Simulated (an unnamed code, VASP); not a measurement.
# GaN in two plane-wave programs, part 2 of 3

One calculation is typed for both programs; each brings its own data sets. How far apart do they land? The cell is taken from a series of runs on this material, whose earlier steps may have relaxed, scaled, displaced or heated it; both programs get it as it stands.

VASP 6.6.1 and the unnamed code.

So far: Set-up; the unnamed code: zone-centre phonons, LDA.

## (3) VASP: zone-centre phonons, LDA

Level of this step: LDA; plane waves and PAW (N, Ga_d) (VASP).

The same cell, functional (in two slightly different forms) and mesh now go to VASP, with its own data sets.

Lines of VASP's logs that name or quote its potential files are left out.

Input file INCAR:

```
SYSTEM = GaN
PREC = Accurate
ENCUT = 600
EDIFF = 1E-08
NELM = 120
ISMEAR = 0
SIGMA = 0.01
LREAL = .FALSE.
ALGO = Normal
GGA = PW92
NBANDS = 44
LORBIT = 11
LWAVE = .FALSE.
LCHARG = .FALSE.
ISIF = 2
IBRION = 8
LEPSILON = .TRUE.
LASPH = .TRUE.
GGA_COMPAT = .FALSE.
EFERMI = MIDGAP
KPAR = 2
```

Input file POSCAR:

```
GaN
1.0
    3.1516610174      0.0000000000      0.0000000000
    0.0000000000      5.4587532182      0.0000000000
    0.0000000000      0.0000000000      5.1382621582
N Ga
4 4
Direct
    0.0000060286      0.3333313238      0.3771995881
    0.5000060286      0.8333313238      0.3771995881
    0.5000060286      0.1666686762      0.8771995881
    0.0000060286      0.6666686762      0.8771995881
    0.0000060286      0.3333332608      0.0008004119
    0.5000060286      0.8333332608      0.0008004119
    0.5000060286      0.1666667392      0.5008004119
    0.0000060286      0.6666667392      0.5008004119
```

Input file KPOINTS:

```
Automatic mesh
0
Gamma
8 5 5
0 0 0
```

The projector-augmented-wave data sets are N and Ga_d (LDA family, release 64).

Command:

```console
$ mpirun -np 2 vasp_std
```

Output:

```text
[banner, memory and clock lines left out]
running    2 mpi-ranks, on    1 nodes
 distrk:  each k-point on    1 cores,    2 groups
 distr:  one band on    1 cores,    1 groups

 POSCAR found type information on POSCAR N Ga
 POSCAR found :  2 types and       8 ions
|                                                                             |
|               ----> ADVICE to this user running VASP <----                  |
|                                                                             |
|     You enforced a specific xc type in the INCAR file but a different       |
|     [... a line on the potential file left out ...]
|     I HOPE YOU KNOW WHAT YOU ARE DOING!                                     |
|                                                                             |

 LDA part: xc-table for (Slater(with rela. corr.)+PW92), standard interpolation
 POSCAR, INCAR and KPOINTS ok, starting setup
 FFT: planning ... GRIDC
 FFT: planning ... GRID_SOFT
 FFT: planning ... GRID
 WAVECAR not read
 entering main loop
       N       E                     dE             d eps       ncg     rms          rms(c)
DAV:   1     0.814851942132E+03    0.81485E+03   -0.36449E+04  4352   0.336E+03
DAV:   2     0.104304716571E+03   -0.71055E+03   -0.68212E+03  4056   0.762E+02
DAV:   3    -0.513350131930E+02   -0.15564E+03   -0.15130E+03  4592   0.236E+02
DAV:   4    -0.638012851153E+02   -0.12466E+02   -0.12365E+02  4880   0.678E+01
DAV:   5    -0.642281662411E+02   -0.42688E+00   -0.42551E+00  5188   0.124E+01    0.153E+01
DAV:   6    -0.557837132872E+02    0.84445E+01   -0.29359E+01  7508   0.603E+01    0.423E+00
DAV:   7    -0.559740225058E+02   -0.19031E+00   -0.40503E+00  4412   0.106E+01    0.363E+00
DAV:   8    -0.558871712656E+02    0.86851E-01   -0.55676E-01  6032   0.750E+00    0.104E+00
DAV:   9    -0.558514814486E+02    0.35690E-01   -0.19748E-01  6152   0.542E+00    0.318E-01
DAV:  10    -0.558529943676E+02   -0.15129E-02   -0.11866E-02  4456   0.107E+00    0.120E-01
DAV:  11    -0.558528833432E+02    0.11102E-03   -0.26257E-03  5104   0.670E-01    0.863E-02
DAV:  12    -0.558529020434E+02   -0.18700E-04   -0.69361E-04  5736   0.148E-01    0.117E-02
DAV:  13    -0.558529056811E+02   -0.36377E-05   -0.87409E-05  4536   0.983E-02    0.114E-02
DAV:  14    -0.558529060638E+02   -0.38270E-06   -0.65180E-06  5604   0.202E-02    0.144E-03
DAV:  15    -0.558529060709E+02   -0.71068E-08   -0.80072E-07  5664   0.153E-02    0.152E-03
DAV:  16    -0.558529060152E+02    0.55656E-07   -0.26882E-07  4964   0.321E-03    0.710E-04
DAV:  17    -0.558529060168E+02   -0.15789E-08   -0.35509E-08  4376   0.966E-04
   1 F= -.55852906E+02 E0= -.55852906E+02  d E =0.000000E+00
 Linear response reoptimize wavefunctions to high precision
DAV:   1    -0.558529060167E+02    0.58208E-10   -0.38624E-09  2440   0.643E-04
DAV:   2    -0.558529060169E+02   -0.11823E-09   -0.15983E-09  2440   0.267E-04
DAV:   3    -0.558529060170E+02   -0.12915E-09   -0.38652E-10  2324   0.133E-04
 Linear response G [H, r] |phi>, progress :
  Direction:   1
       N       E                     dE             d eps       ncg     rms
 LRF_COMMUTATOR internal error: the vector H(1)-e(1) S(1) |phi(0)> is not orthog
 onal to |phi(0)> (1.050809337518236E-004,1.104501335347553E-015)
RMM:   1    -0.177588128547E+03   -0.17759E+03    0.13391E+02  4971   0.373E+02
 LRF_COMMUTATOR internal error: the vector H(1)-e(1) S(1) |phi(0)> is not orthog
 onal to |phi(0)> (1.050809337518236E-004,1.104501335347553E-015)
RMM:   2    -0.178400219036E+03   -0.81209E+00   -0.55580E+02  6792   0.922E+01
 LRF_COMMUTATOR internal error: the vector H(1)-e(1) S(1) |phi(0)> is not orthog
 onal to |phi(0)> (1.050809337518236E-004,1.104501335347553E-015)
RMM:   3    -0.187813819808E+03   -0.94136E+01   -0.58710E+01  7742   0.316E+01
RMM:   4    -0.188659629723E+03   -0.84581E+00   -0.49829E+00  7844   0.777E+00
RMM:   5    -0.188750519106E+03   -0.90889E-01   -0.37508E-01  7946   0.235E+00
RMM:   6    -0.188762450888E+03   -0.11932E-01   -0.22965E-02  8127   0.834E-01
RMM:   7    -0.188769273582E+03   -0.68227E-02   -0.10005E-02  8340   0.309E-01
RMM:   8    -0.188770554657E+03   -0.12811E-02   -0.10782E-02  8462   0.132E-01
RMM:   9    -0.188769536418E+03    0.10182E-02    0.20184E-03  8693   0.590E-02
RMM:  10    -0.188769865793E+03   -0.32938E-03   -0.78562E-04  8499   0.301E-02
RMM:  11    -0.188769823052E+03    0.42741E-04   -0.24542E-04  8485   0.182E-02
RMM:  12    -0.188769864668E+03   -0.41616E-04   -0.63890E-04  8235   0.133E-02
RMM:  13    -0.188769841238E+03    0.23429E-04   -0.39673E-04  8001   0.112E-02
RMM:  14    -0.188769842011E+03   -0.77213E-06   -0.40420E-04  7644   0.104E-02
RMM:  15    -0.188769834411E+03    0.75994E-05   -0.32321E-04  7176   0.100E-02
RMM:  16    -0.188769841370E+03   -0.69587E-05   -0.36015E-04  6923   0.974E-03
[...]
RMM:  13    -0.231374311221E+00    0.71277E-08    0.25928E-08 17253   0.204E-05    0.323E-07
 first order change of Fermi-energy   0.15210E-03
 force on displaced ion       1 direction 1 : -15.680   0.000  -0.001
 Born effective charge ion    1 direction 1 :  -2.586  -0.000   0.000
 Linear response progress:
  Degree of freedom:   2/  6
       N       E                     dE             d eps       ncg     rms          rms(c)
[...]
Degree of freedom:   4/  6
       N       E                     dE             d eps       ncg     rms          rms(c)
RMM:   1    -0.166121723424E+00   -0.16612E+00    0.27676E-01 12213   0.644E+00
RMM:   2    -0.162937308281E+00    0.31844E-02   -0.49903E-02 16439   0.129E+00    0.568E-02
RMM:   3    -0.163211114082E+00   -0.27381E-03   -0.40935E-03 17407   0.339E-01    0.357E-02
RMM:   4    -0.162923972212E+00    0.28714E-03   -0.31516E-04 17774   0.109E-01    0.652E-03
RMM:   5    -0.162887419709E+00    0.36553E-04   -0.23907E-06 18277   0.372E-02    0.262E-03
RMM:   6    -0.162881895371E+00    0.55243E-05   -0.24534E-05 18345   0.145E-02    0.538E-04
RMM:   7    -0.162880271160E+00    0.16242E-05    0.72702E-08 18636   0.620E-03    0.281E-04
RMM:   8    -0.162879992182E+00    0.27898E-06   -0.11685E-06 18551   0.285E-03    0.343E-05
RMM:   9    -0.162879970401E+00    0.21782E-07   -0.59504E-07 18766   0.142E-03    0.218E-05
RMM:  10    -0.162879815198E+00    0.15520E-06    0.32811E-07 18654   0.756E-04    0.828E-06
RMM:  11    -0.162879788607E+00    0.26591E-07    0.27152E-07 18794   0.427E-04    0.361E-06
RMM:  12    -0.162879770461E+00    0.18146E-07    0.30334E-07 18711   0.255E-04    0.271E-06
RMM:  13    -0.162879747979E+00    0.22482E-07    0.34791E-07 18833   0.161E-04    0.844E-07
RMM:  14    -0.162879755948E+00   -0.79692E-08    0.26348E-07 18897   0.106E-04    0.121E-06
RMM:  15    -0.162879739936E+00    0.16012E-07    0.37551E-07 20084   0.736E-05    0.518E-07
RMM:  16    -0.162879708298E+00    0.31639E-07    0.68369E-07 19373   0.535E-05    0.733E-07
RMM:  17    -0.162879741958E+00   -0.33660E-07    0.35212E-07 17951   0.409E-05    0.985E-07
RMM:  18    -0.162879727430E+00    0.14528E-07    0.49864E-07 17421   0.329E-05    0.114E-06
RMM:  19    -0.162879718658E+00    0.87720E-08    0.58909E-07 17293   0.276E-05    0.126E-06
RMM:  20    -0.162879706201E+00    0.12457E-07    0.71268E-07 17147   0.241E-05    0.135E-06
RMM:  21    -0.162879727878E+00   -0.21677E-07    0.49641E-07 17210   0.218E-05    0.139E-06
RMM:  22    -0.162879720942E+00    0.69359E-08    0.56881E-07 17127   0.201E-05    0.150E-06
 first order change of Fermi-energy  -0.18328E-04
 force on displaced ion       5 direction 1 : -14.848   0.000  -0.000
 Born effective charge ion    5 direction 1 :   2.578  -0.000  -0.000
 Linear response progress:
  Degree of freedom:   5/  6
       N       E                     dE             d eps       ncg     rms          rms(c)
RMM:   1    -0.177531723751E+00   -0.17753E+00    0.27957E-01  7943   0.649E+00
RMM:   2    -0.170632472589E+00    0.68993E-02   -0.43175E-02 10553   0.136E+00    0.914E-02
RMM:   3    -0.171857254267E+00   -0.12248E-02   -0.53065E-03 11270   0.362E-01    0.427E-02
RMM:   4    -0.171493322017E+00    0.36393E-03   -0.39255E-04 11444   0.119E-01    0.202E-02
RMM:   5    -0.171356624404E+00    0.13670E-03   -0.25713E-04 11533   0.475E-02    0.452E-03
RMM:   6    -0.171351250031E+00    0.53744E-05   -0.21144E-04 11541   0.176E-02    0.230E-03
RMM:   7    -0.171334299388E+00    0.16951E-04   -0.16229E-05 11854   0.720E-03    0.493E-04
RMM:   8    -0.171334197091E+00    0.10230E-06   -0.30330E-06 11674   0.306E-03    0.201E-04
RMM:   9    -0.171333566644E+00    0.63045E-06    0.66615E-06 11846   0.149E-03    0.710E-05
RMM:  10    -0.171334004725E+00   -0.43808E-06    0.26433E-06 11852   0.745E-04    0.257E-05
RMM:  11    -0.171333685577E+00    0.31915E-06    0.52480E-06 12068   0.381E-04    0.134E-05
RMM:  12    -0.171333813596E+00   -0.12802E-06    0.33836E-06 11326   0.211E-04    0.410E-06
RMM:  13    -0.171333999564E+00   -0.18597E-06    0.15438E-06 11688   0.126E-04    0.320E-06
RMM:  14    -0.171334022948E+00   -0.23385E-07    0.13058E-06 12531   0.753E-05    0.230E-06
RMM:  15    -0.171334075332E+00   -0.52383E-07    0.74145E-07 11375   0.497E-05    0.863E-07
RMM:  16    -0.171334111353E+00   -0.36022E-07    0.38536E-07 11058   0.363E-05    0.968E-07
RMM:  17    -0.171334113627E+00   -0.22741E-08    0.35724E-07 12584   0.274E-05    0.678E-07
RMM:  18    -0.171334133615E+00   -0.19988E-07    0.14692E-07 12752   0.225E-05    0.216E-07
RMM:  19    -0.171334137700E+00   -0.40848E-08    0.10336E-07 11721   0.194E-05    0.835E-08
 first order change of Fermi-energy  -0.20020E+00
 force on displaced ion       5 direction 2 :   0.000 -20.597  -0.554
 Born effective charge ion    5 direction 2 :   0.000   2.578  -0.000
 Linear response progress:
  Degree of freedom:   6/  6
       N       E                     dE             d eps       ncg     rms          rms(c)
RMM:   1    -0.176234161783E+00   -0.17623E+00    0.29813E-01  7906   0.656E+00
RMM:   2    -0.170211117660E+00    0.60230E-02   -0.44147E-02 10473   0.133E+00    0.845E-02
RMM:   3    -0.171087277687E+00   -0.87616E-03   -0.38584E-03 11234   0.353E-01    0.422E-02
RMM:   4    -0.170872510549E+00    0.21477E-03   -0.54392E-04 11399   0.114E-01    0.187E-02
RMM:   5    -0.170700981591E+00    0.17153E-03   -0.60736E-05 11475   0.457E-02    0.414E-03
RMM:   6    -0.170699930863E+00    0.10507E-05   -0.17886E-05 11330   0.167E-02    0.234E-03
RMM:   7    -0.170700807265E+00   -0.87640E-06   -0.11415E-05 11802   0.658E-03    0.762E-04
RMM:   8    -0.170702550684E+00   -0.17434E-05   -0.71811E-06 11290   0.267E-03    0.223E-04
RMM:   9    -0.170702139388E+00    0.41130E-06    0.15205E-06 11738   0.132E-03    0.674E-05
RMM:  10    -0.170702535769E+00   -0.39638E-06   -0.14712E-06 11641   0.662E-04    0.267E-05
RMM:  11    -0.170702430186E+00    0.10558E-06   -0.11512E-06 12085   0.341E-04    0.155E-05
RMM:  12    -0.170702336902E+00    0.93284E-07   -0.10610E-06 11527   0.183E-04    0.316E-06
RMM:  13    -0.170702303192E+00    0.33709E-07   -0.64864E-07 11431   0.108E-04    0.323E-06
RMM:  14    -0.170702302131E+00    0.10610E-08   -0.64407E-07 12529   0.657E-05    0.167E-06
RMM:  15    -0.170702260483E+00    0.41648E-07   -0.26293E-07 12357   0.431E-05    0.123E-06
RMM:  16    -0.170702257946E+00    0.25375E-08   -0.25542E-07 11626   0.319E-05    0.435E-07
RMM:  17    -0.170702247901E+00    0.10045E-07   -0.14744E-07 12598   0.250E-05    0.239E-07
RMM:  18    -0.170702244059E+00    0.38416E-08   -0.11502E-07 11419   0.210E-05    0.274E-07
RMM:  19    -0.170702242153E+00    0.19064E-08   -0.90813E-08 10926   0.186E-05    0.510E-07
 first order change of Fermi-energy   0.10011E+00
 force on displaced ion       5 direction 3 :   0.000  -0.542 -19.155
 Born effective charge ion    5 direction 3 :   0.000  -0.000   2.714
 Born effective charges drift removed
 Linear response finished
```

(Continued in part 3 of 3.)

[Lines on the potential files, build, host, timing and source positions are cut from VASP's logs without a mark.]

[Logs are printed without paths, hosts, clocks, repeated set-up lines and the standing remarks that a program may print on its own settings, such as how far it seeks lower states.]

[Hosts, paths, dates, database ids (printed as entryN), source tags and the programs' standing remarks are cut or masked in the printed files.]

[VASP runs that did not converge can be left out without a line of their own.]
